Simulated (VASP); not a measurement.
Method: rev-vdW-DF2, VASP's PBE PAW potentials (set 64) (plane waves; VASP).

The input files of a VASP run:

### INCAR
```
SYSTEM = Cu
PREC = Accurate
ENCUT = 520
EDIFF = 1E-7
NELM = 100
ALGO = Normal
LREAL = .FALSE.
LASPH = .TRUE.
ISMEAR = 0
SIGMA = 0.05
GGA = MK
PARAM1 = 0.1234568
PARAM2 = 0.7114
ZAB_VDW = -1.8867
LUSE_VDW = .TRUE.
AGGAC = 0.0
LMAXMIX = 4
LWAVE = .FALSE.
LCHARG = .FALSE.
LORBIT = 11
ICHARG = 11
```

**POSCAR**
```
Cu
1.0
  0.0000000000   1.8028051306   1.8028051306
  1.8028051306   0.0000000000   1.8028051306
  1.8028051306   1.8028051306   0.0000000000
Cu
1
Direct
  0.0000000000   1.0000000000   0.0000000000
```

KPOINTS:
```
k-points along high-symmetry lines
15
Line-mode
Reciprocal
  0.000000   0.000000   0.000000 ! GAMMA
  0.500000   0.000000   0.500000 ! X

  0.500000   0.000000   0.500000 ! X
  0.625000   0.250000   0.625000 ! U

  0.375000   0.375000   0.750000 ! K
  0.000000   0.000000   0.000000 ! GAMMA

  0.000000   0.000000   0.000000 ! GAMMA
  0.500000   0.500000   0.500000 ! L

  0.500000   0.500000   0.500000 ! L
  0.500000   0.250000   0.750000 ! W

  0.500000   0.250000   0.750000 ! W
  0.500000   0.000000   0.500000 ! X
```

POTCAR, in this order: Cu (PBE.64 set). Program: vasp_std. Read from the step before: CHGCAR.

The run wrote:

### OUTCAR
```
 ion  position               nearest neighbor table
   1  0.000  0.000  0.000-
  LATTYP: Found a face centered cubic cell.
 ALAT       =     3.6056102612
 Subroutine PRICEL returns:
 Original cell was already a primitive cell.
 Subroutine GETGRP returns: Found 48 space group operations
The static configuration has the point symmetry O_h .
The dynamic configuration has the point symmetry O_h .
 Subroutine INISYM returns: Found 48 space group operations
   k-points           NKPTS =     90   k-points in BZ     NKDIM =     90   number of bands    NBANDS=      9
   number of dos      NEDOS =    301   number of ions     NIONS =      1
   total plane-waves  NPLWV =   8000
   dimension x,y,z NGX =    20 NGY =   20 NGZ =   20
   dimension x,y,z NGXF=    40 NGYF=   40 NGZF=   40
   ions per type =               1
   PREC   = accura    normal or accurate (medium, high low for compatibility)
   ISTART =      0    job   : 0-new  1-cont  2-samecut
   ICHARG =     11    charge: 1-file 2-atom 10-const
   ISPIN  =      1    spin polarized calculation?
   LNONCOLLINEAR =      F non collinear calculations
   LSORBIT =      F    spin-orbit coupling
   INIWAV =      1    electr: 0-lowe 1-rand  2-diag
   ENCUT  =  520.0 eV  38.22 Ry    6.18 a.u.   4.74  4.74  4.74*2*pi/ulx,y,z
   NELM   =    100;   NELMIN=  2; NELMDL= -5     # of ELM steps
   EDIFF  = 0.1E-06   stopping-criterion for ELM
   LREAL  =      F    real-space projection
   NLSPLINE    = F    spline interpolate recip. space projectors
   LMAXMIX     =    4 max onsite mixed and CHGCAR
   VOSKOWN=      0    Vosko Wilk Nusair interpolation
   EDIFFG = 0.1E-05   stopping-criterion for IOM
   NSW    =      0    number of steps for IOM
   NBLOCK =      1;   KBLOCK =      1    inner block; outer block
   IBRION =     -1    ionic relax: 0-MD 1-quasi-New 2-CG
   NFREE  =      0    steps in history (QN), initial steepest desc. (CG)
   ISIF   =      2    stress and relaxation
   ISYM   =      2    0-nonsym 1-usesym 2-fastsym
   TEIN   =    0.0    initial temperature
   TEBEG  =    0.0;   TEEND  =   0.0 temperature during run
   SMASS  =  -3.00    Nose mass-parameter (am)
   PSTRESS=    0.0 pullay stress
   NELECT =      11.0000    total number of electrons
   EFERMI =   0.00;   METHOD = LEGACY
   ISMEAR =     0;   SIGMA  =   0.05  broadening in eV -4-tet -1-fermi 0-gaus
   IALGO  =     38    algorithm
   LDIAG  =      T    sub-space diagonalisation (order eigenvalues)
   IMIX   =      4    mixing-type and parameters
     AMIX     =   0.40;   BMIX     =  1.00
     AMIX_MAG =   1.60;   BMIX_MAG =  1.00
     AMIN     =   0.10
   GGA     = MK    functional components
   VOSKOWN =     0    Vosko Wilk Nusair interpolation
   LHFCALC =     F    Hartree Fock is set to
   LHFONE  =     F    Hartree Fock one center treatment
   AEXX    =    0.0000 exact exchange contribution
   LUSE_VDW   =     T    switch on vdW DFT
   IVDW    =     0    specifies the selected vdW correction
   LEPSILON=     F    determine dielectric tensor
   LRPA    =     F    only Hartree local field effects (RPA)
  energy-cutoff  :      520.00
  volume of cell :       11.72
      direct lattice vectors                 reciprocal lattice vectors
     0.000000000  1.802805131  1.802805131    -0.277345561  0.277345561  0.277345561
     1.802805131  0.000000000  1.802805131     0.277345561 -0.277345561  0.277345561
     1.802805131  1.802805131  0.000000000     0.277345561  0.277345561 -0.277345561
 k-point     1 :   0.0000 0.0000 0.0000  plane waves:     331
 k-point     2 :   0.0357 0.0000 0.0357  plane waves:     331
 k-point     3 :   0.0714 0.0000 0.0714  plane waves:     327
 k-point     4 :   0.1071 0.0000 0.1071  plane waves:     323
 k-point     5 :   0.1429 0.0000 0.1429  plane waves:     315
 k-point     6 :   0.1786 0.0000 0.1786  plane waves:     307
 k-point     7 :   0.2143 0.0000 0.2143  plane waves:     307
 k-point     8 :   0.2500 0.0000 0.2500  plane waves:     311
 k-point     9 :   0.2857 0.0000 0.2857  plane waves:     311
 k-point    10 :   0.3214 0.0000 0.3214  plane waves:     315
...
```

OSZICAR:
```
       N       E                     dE             d eps       ncg     rms          rms(c)
DAV:   1     0.382932339782E+02    0.38293E+02   -0.57613E+03  1684   0.213E+03
DAV:   2    -0.127467173654E+01   -0.39568E+02   -0.36643E+02  1621   0.195E+02
DAV:   3    -0.171125252290E+01   -0.43658E+00   -0.43546E+00  2003   0.288E+01
DAV:   4    -0.171412591775E+01   -0.28734E-02   -0.28731E-02  2024   0.211E+00
DAV:   5    -0.171415946924E+01   -0.33551E-04   -0.33550E-04  2027   0.179E-01
DAV:   6    -0.171416012764E+01   -0.65840E-06   -0.65916E-06  1978   0.247E-02
DAV:   7    -0.171416014378E+01   -0.16140E-07   -0.15618E-07  1912   0.325E-03
   1 F= -.17141601E+01 E0= -.17140660E+01  d E =-.188201E-03
```

OUTCAR:
```
 val. band max:        8.5528420892   @ k =   0.5000   0.4107   0.5893

 cond. band min:       8.6625343556   @ k =   0.4643   0.0000   0.4643



 k-point     1 :       0.0000    0.0000    0.0000
  band No.  band energies     occupation
      1      -1.8518      2.00000
      2       4.4539      2.00000
      3       4.4539      2.00000
      4       4.4539      2.00000
      5       5.2850      2.00000
      6       5.2850      2.00000
      7      30.3480      0.00000
      8      32.8557      0.00000
      9      32.8557      0.00000

 k-point     2 :       0.0357    0.0000    0.0357
  band No.  band energies     occupation
      1      -1.7894      2.00000
      2       4.4353      2.00000
      3       4.4688      2.00000
      4       4.4688      2.00000
      5       5.2681      2.00000
      6       5.2919      2.00000
      7      30.1200      0.00000
      8      32.1540      0.00000
      9      32.1863      0.00000

 k-point     3 :       0.0714    0.0000    0.0714
  band No.  band energies     occupation
      1      -1.6029      2.00000
      2       4.3806      2.00000
      3       4.5132      2.00000
      4       4.5132      2.00000
      5       5.2187      2.00000
      6       5.3120      2.00000
      7      29.5756      0.00000
      8      30.8863      0.00000
      9      30.8864      0.00000

 k-point     4 :       0.1071    0.0000    0.1071
  band No.  band energies     occupation
      1      -1.2956      2.00000
      2       4.2930      2.00000
      3       4.5864      2.00000
      4       4.5864      2.00000
      5       5.1414      2.00000
      6       5.3446      2.00000
      7      28.9217      0.00000
      8      29.5465      0.00000
      9      29.5467      0.00000

 k-point     5 :       0.1429    0.0000    0.1429
  band No.  band energies     occupation
      1      -0.8736      2.00000
      2       4.1776      2.00000
      3       4.6869      2.00000
      4       4.6869      2.00000
...
```

The density is held fixed in this step, so its total energy and stress have no physical meaning.

Cu is a metal: the printed band edges only come from filling the levels at the points of this path, so their difference is no band gap, and the Fermi level has to be taken from the self-consistent run on a regular mesh.

The crystal is Cu in the fcc structure. It was relaxed first.
